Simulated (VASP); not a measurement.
Input set up for HSE06 screened hybrid with D3 dispersion (Becke-Johnson damping), VASP's PBE PAW potentials (set 64) (plane waves; VASP).

VASP ran on this input.

### INCAR
```
ISYM  =  3
ISPIN  =  2   ! spin-polarised
IVDW  =  12
GGA  =  PE
PREC  =  Accurate
AEXX  =  0.25
LASPH  =  .True.
HFSCREEN  =  0.2   ! 1/Angstrom
EDIFF  =  1E-6   ! SCF stop (eV)
LWAVE  =  .False.
ENCUT  =  400   ! plane-wave cut-off (eV)
ALGO  =  Normal
LHFCALC  =  .True.
SYSTEM  =  MnF2
ISIF  =  2
LCHARG  =  .False.
SIGMA  =  0.05
NELM  =  100
LREAL  =  .False.
LORBIT  =  11   ! lm-projected
LMAXMIX  =  4
ISMEAR  =  0   ! Gaussian
PRECFOCK  =  Fast
```

File KPOINTS:
```
Automatic mesh
0
gamma
3 3 5
0 0 0
```

File POSCAR:
```
MnF2
1
    4.8730600000     0.0000000000     0.0000000000
    0.0000000000     4.8730600000     0.0000000000
    0.0000000000     0.0000000000     3.3104300000
Mn F
2 4
Direct
  0.5000000000   0.5000000000   0.5000000000
  0.0000000000   0.0000000000   0.0000000000
  0.6951700000   0.6951700000   0.0000000000
  0.3048300000   0.3048300000   0.0000000000
  0.8048300000   0.1951700000   0.5000000000
  0.1951700000   0.8048300000   0.5000000000
```

POTCAR, in this order: Mn_pv F (PBE.64 set). Program: vasp_std. The INCAR's line for the spin-polarised start is left out here.

Output of the run:

File stdout:
```
 POSCAR found type information on POSCAR MnF
 POSCAR found :  2 types and       6 ions
 Reading from existing POTCAR
 Reading from existing POTCAR

 -----------------------------------------------------------------------------
|                                                                             |
|     EEEEEEE  RRRRRR   RRRRRR   OOOOOOO  RRRRRR      ###     ###     ###     |
|     E        R     R  R     R  O     O  R     R     ###     ###     ###     |
|     E        R     R  R     R  O     O  R     R     ###     ###     ###     |
|     EEEEE    RRRRRR   RRRRRR   O     O  RRRRRR       #       #       #      |
|     E        R   R    R   R    O     O  R   R                               |
|     E        R    R   R    R   O     O  R    R      ###     ###     ###     |
|     EEEEEEE  R     R  R     R  OOOOOOO  R     R     ###     ###     ###     |
|                                                                             |
|     Unsupported xc functional, please specify VDW_S6, VDW_S8, VDW_A1        |
|     and VDW_A2 in the INCAR file.                                           |
|                                                                             |
|       ---->  I REFUSE TO CONTINUE WITH THIS SICK JOB ... BYE!!! <----       |
|                                                                             |
 -----------------------------------------------------------------------------
```

VASP stops with an error: Unsupported xc functional, please specify VDW_S6, VDW_S8, VDW_A1 and VDW_A2 in the INCAR file. ----> I REFUSE TO CONTINUE WITH THIS SICK JOB ... BYE!!! <----

The run stopped before its first electronic step, so it gives no energy, gap or moments. The input asks for a spin-polarised start with parallel moments on Mn.

The structure comes from a computed database's MnF2 entry; how it stands against other phases isn't given here. The cell was not relaxed at this level. The k-mesh is coarse (spacing up to 0.43 per Å, 2π included). The run is one of a series of settings (AEXX = 0.25, GGA = PE, HFSCREEN = 0.2, ISYM = 3, IVDW = 12, LDAU removed, LDAUJ removed, LDAUL removed, LDAUTYPE removed, LDAUU removed, LHFCALC = .TRUE., PRECFOCK = Fast, KPOINTS 3×3×5 Γ-centred mesh against the base run), some of them coarse on purpose.
